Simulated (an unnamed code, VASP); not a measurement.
# W2N: VASP beside the unnamed code, part 2 of 2

Wanted: the spread between two codes on one cell, functional and k mesh. Of the first pair: The structure shown is the start of the unnamed-code relaxation below; VASP solves that cell, so the two are compared at the walk's first step.

VASP 6.6.1 and the unnamed code.

So far. Step 4 (Comparison): The forces differ by 20 meV/Å r.m.s., which is 19.0 % of the r.m.s. force of 0.104 eV/Å (both taken over all components). Where the cell holds vacuum, a pressure given here is an average over it and none of the material. Step 6 (unnamed code: relaxation, PBE): This is the run of step 2 again, met here at its other cell.

## Step 7: VASP: single point, PBE, relaxed atoms in a fixed cell, pair 2

Level of this step: PBE, no spin polarisation; plane waves and PAW (N, W) (VASP).

The same cell, functional, mesh and smearing now go to VASP, with its own data sets.

The input, INCAR:

```
SYSTEM = W2N
PREC = Accurate
ENCUT = 520
EDIFF = 1E-06
NELM = 120
ISMEAR = 1
SIGMA = 0.2
LREAL = .FALSE.
ALGO = Normal
GGA = PE
NBANDS = 14
LASPH = .TRUE.
LORBIT = 11
LWAVE = .FALSE.
LCHARG = .FALSE.
ISIF = 2
LDIPOL = .TRUE.
IDIPOL = 3
DIPOL = 0.5 0.5 0.338
LVHAR = .TRUE.
GGA_COMPAT = .FALSE.
NELMDL = -8
KPAR = 2
```

The input, POSCAR:

```
W2N
1.0
    2.7796736243      0.0000000000      0.0000000000
   -1.3898368121      2.5276313714      0.0000000000
    0.0000000000      0.0000000000     29.6237063742
N W
1 2
Direct
    0.0000000000      0.0000000000      0.3375674831
    0.3227949962      0.6455899925      0.3844807159
    0.6772050038      0.3544100075      0.2906542503
```

The input, KPOINTS:

```
Automatic mesh
0
Gamma
18 18 1
0 0 0
```

PAW data sets: N and W (PBE family, release 64).

On the command line:

```console
$ mpirun -np 2 vasp_std
```

Numbers of over 12 decimals in the logs are rounded to 6 here.

The program printed:

```text
[... set-up lines as in an earlier step ...]
 entering main loop
       N       E                     dE             d eps       ncg     rms          rms(c)
DAV:   1     0.117589694366E+03    0.11759E+03   -0.54701E+03  2548   0.849E+02
DAV:   2    -0.183260137237E+02   -0.13592E+03   -0.12914E+03  4494   0.185E+02
DAV:   3    -0.345441300220E+02   -0.16218E+02   -0.15766E+02  3592   0.790E+01
DAV:   4    -0.350950492622E+02   -0.55092E+00   -0.54146E+00  3600   0.169E+01
[...]
DAV:  23    -0.313874092908E+02   -0.21895E-05   -0.76888E-08  1658   0.987E-04    0.217E-04
DAV:  24    -0.313874116051E+02   -0.23143E-05   -0.66952E-08  1514   0.760E-04    0.307E-04
DAV:  25    -0.313874121399E+02   -0.53476E-06   -0.13145E-08  1394   0.425E-04
   1 F= -.31387412E+02 E0= -.31388019E+02  d E =0.182111E-02
```

From OUTCAR (step 7):

```text
  Total       -2.4136106     -3.5266785     -0.1386419     -0.0000000      0.0019405      0.0000000
  in kB      -18.5793642    -27.1474793     -1.0672305     -0.0000000      0.0149376      0.0000000
  external PRESSURE =     -15.5980247 kB  Pullay stress =       0.0000000 kB

 POSITION                                       TOTAL-FORCE (eV/Angst)
 -----------------------------------------------------------------------------------
      0.00000      0.00000     10.00000         0.000000      0.000000      0.000000
     -0.00000      1.63181     11.38974         0.000000      0.000688     -0.038969
      1.38984      0.89582      8.61026        -0.000000     -0.000688      0.038969
 -----------------------------------------------------------------------------------
    total drift:                               -0.000000     -0.000000      0.000017

  FREE ENERGIE OF THE ION-ELECTRON SYSTEM (eV)
  ---------------------------------------------------
  free  energy   TOTEN  =       -31.3874121399 eV

  energy  without entropy=      -31.3892332535  energy(sigma->0) =      -31.38801918

[... 2 parts as in an earlier step ...]

[... 1 further part left out ...]
[key lines of the parts left out:]
E-fermi :  -2.6760
```

The run ends at a pressure of -1.56 GPa, with forces up to 0.039 eV/Å.

## Step 8: Comparison

What differs besides the data sets and the points named for the pairs above, as far as they apply: the data sets hold 33 valence electrons in the unnamed code (on its PAW soft_1 files) and 17 in VASP. Total energies have different zeros and are not compared.

The largest component of a force difference here is 39 meV/Å. Where the cell holds vacuum, a pressure given here is an average over it and none of the material.

## Step 9: unnamed code: relaxation, PBE

The two programs are compared at the cell with which this relaxation starts, whose forces are those of its first step.

The structure compared here is the start of the unnamed-code relaxation; VASP solves that cell, so the two are compared at the walk's first step.

The input, input.yaml:

```yaml
crystal:
  lattice:
    - [2.7796736243, 0.0, 0.0]
    - [-1.3898368121, 2.5035586917, 0.0]
    - [0.0, 0.0, 29.6237063742]
  atoms:
    - { symbol: "N", position: [0.0, 0.0, 0.3375674831] }
    - { symbol: W, position: [0.3286251685, 0.6572503371, 0.3854630546] }
    - { symbol: W, position: [0.6713748315, 0.3427496629, 0.2896719116] }
  periodic: [true, true, false]
kpoints:
  mp_grid: { grid: [18, 18, 1] }
hamiltonian:
  xc: pbe
  pseudopotentials: { kind: paw, paw: { folder: soft_1 } }
scf:
  occupations: { method: methfessel_paxton, width: 0.2 }
output:
  forces: true
  stress: true
  eigenvalues: true
relax:
  adjacent_minimum: "off"
  f_tol: 0.001
  max_steps: 60
```

On the command line:

```console
$ dft run input.yaml --threads 4 --pin off --max-ram 16384MiB --backend cpu --events-out ev --progress --plain --runs-dir out
```

The program printed:

```text
[...]
Crystal: 3 atoms, lattice volume = 206.154 Å³
Basis set: ecut = 420 eV, 4055 PW (Γ), exchange–correlation on 40×40×400 points (8 copies of the dense FFT grid, shifted against one another)
Bands: 21, of which v1, the nominal top of the filled ones, is band 17 counted from 1 (16 counted from 0)
Symmetry: 4 space group operations
[...]
--- Relaxed structure (6 steps of the walk, 6 accepted, 0 SCFs on fresh bases) ---
  F+E_penalty+E_count = -21152.90134817 eV   max|allowed force component| = 1.880e-5 eV/Å
  cell:  # Å, volume = 206.1536 Å³
    - [2.7796736243, -2.7757186568678096e-11, 0.0]
    - [-1.389836812125, 2.503559, 0.0]
    - [0.0, 0.0, 29.6237063742]
  atoms:
    - { symbol: N, position: [0, 0, 0.337567] }
    - { symbol: W, position: [0.325637, 0.651274, 0.384961] }
    - { symbol: W, position: [0.674363, 0.348726, 0.290174] }
[key lines of the parts left out:]
SCF converged after 2 iterations
Free energy (F): -21152.901348 eV
Fermi energy:    -5.212019 eV
P = ½ c Tr σ = -4.8905 N/m
```

It took 37 s on 4 threads of Arm Neoverse V1, shared host; peak memory 0.62 GiB.

## Step 10: VASP: single point, PBE, start cell, pair 3

The same cell, functional, mesh and smearing now go to VASP, with its own data sets.

INCAR is that of step 7.

The input, POSCAR:

```
W2N
1.0
    2.7796736243      0.0000000000      0.0000000000
   -1.3898368121      2.5035586917      0.0000000000
    0.0000000000      0.0000000000     29.6237063742
N W
1 2
Direct
    0.0000000000      0.0000000000      0.3375674831
    0.3286251789      0.6572503578      0.3854630429
    0.6713748211      0.3427496423      0.2896719233
```

KPOINTS is that of step 7.

On the command line:

```console
$ mpirun -np 2 vasp_std
```

The program printed:

```text
[... set-up lines as in an earlier step ...]
 entering main loop
       N       E                     dE             d eps       ncg     rms          rms(c)
DAV:   1     0.119050174652E+03    0.11905E+03   -0.54968E+03  2548   0.851E+02
DAV:   2    -0.185575439232E+02   -0.13761E+03   -0.13059E+03  4578   0.185E+02
DAV:   3    -0.345311520973E+02   -0.15974E+02   -0.15596E+02  3576   0.790E+01
DAV:   4    -0.351077246898E+02   -0.57657E+00   -0.56338E+00  3614   0.169E+01
[...]
DAV:  23    -0.314139627897E+02   -0.23172E-05   -0.80152E-08  1586   0.107E-03    0.634E-04
DAV:  24    -0.314139653858E+02   -0.25961E-05   -0.89725E-08  1628   0.934E-04    0.489E-04
DAV:  25    -0.314139657905E+02   -0.40473E-06   -0.13788E-08  1400   0.372E-04
   1 F= -.31413966E+02 E0= -.31414574E+02  d E =0.182570E-02
```

Hardware: 2 MPI ranks of AMD EPYC 9R45 (Zen 5), shared host.

Parts of OUTCAR (step 10):

```text
  Total       -2.3326520     -3.8914165     -0.6181271     -0.0000000     -0.1170310     -0.0000000
  in kB      -18.1288210    -30.2431711     -4.8039377     -0.0000000     -0.9095373     -0.0000000
  external PRESSURE =     -17.7253099 kB  Pullay stress =       0.0000000 kB

 POSITION                                       TOTAL-FORCE (eV/Angst)
 -----------------------------------------------------------------------------------
      0.00000      0.00000     10.00000         0.000000      0.000000      0.000000
      0.00000      1.64546     11.41884        -0.000000     -0.041245     -0.207116
      1.38984      0.85809      8.58116         0.000000      0.041245      0.207116
 -----------------------------------------------------------------------------------
    total drift:                               -0.000000      0.000000     -0.000013

  FREE ENERGIE OF THE ION-ELECTRON SYSTEM (eV)
  ---------------------------------------------------
  free  energy   TOTEN  =       -31.4139657905 eV

  energy  without entropy=      -31.4157914864  energy(sigma->0) =      -31.41457436

[... 1 part as in an earlier step ...]

[... 2 further parts left out ...]
[key lines of the parts left out:]
E-fermi :  -2.6912
```

The run ends at a pressure of -1.77 GPa, with forces up to 0.21 eV/Å.

## Step 11: Differences

What differs besides the data sets and the points named for the pairs above, as far as they apply: the data sets hold 33 valence electrons in the unnamed code (on its PAW soft_1 files) and 17 in VASP. Total energies have different zeros and are not compared.

Forces (eV/Å; atoms numbered as in POSCAR):

```csv
atom,"unnamed code x, y, z","VASP x, y, z"
N1,"0.000, 0.000, 0.000","0.000, 0.000, 0.000"
W2,"0.000, -0.040, -0.172","0.000, -0.041, -0.207"
W3,"0.000, 0.040, 0.172","0.000, 0.041, 0.207"
```

The forces differ by 17 meV/Å r.m.s., which is 16.7 % of the r.m.s. force of 0.100 eV/Å (both taken over all components). Where the cell holds vacuum, a pressure given here is an average over it and none of the material.

## Step 12: Summary of results

```json
{
 "r.m.s. force difference (single point, PBE, start cell, pair 1)": "20 meV/Å",
 "r.m.s. force difference (single point, PBE, relaxed atoms in a fixed cell, pair 2)": "18 meV/Å",
 "r.m.s. force difference (single point, PBE, start cell, pair 3)": "17 meV/Å"
}
```

In words: The r.m.s. force difference is 20 meV/Å (single point, PBE, start cell, pair 1), beyond the 12 meV/Å picked in this series as the mark of a large difference. The data sets hold unlike numbers of valence electrons (33 in the unnamed code and 17 in VASP), so part of the differences may come from the potentials. Single point, PBE, start cell, pair 1, VASP with the data sets N and W_sv: r.m.s. force difference goes from 20 to 41 meV/Å. What causes the difference of the single point, PBE, relaxed atoms in a fixed cell, pair 2 pair stays open here. What causes the difference of the single point, PBE, start cell, pair 3 pair stays open here. 1 further pair of this series is not shown here. How closely two codes agree says nothing of how well the functional describes the real material.

[Lines on the potential files, build, host, timing and source positions are cut from VASP's logs without a mark.]

[Logs are printed without paths, hosts, clocks, repeated set-up lines and the standing remarks that a program may print on its own settings, such as how far it seeks lower states.]

[Hosts, paths, dates, database ids (printed as entryN), source tags and the programs' standing remarks are cut or masked in the printed files.]

[VASP runs that did not converge can be left out without a line of their own.]
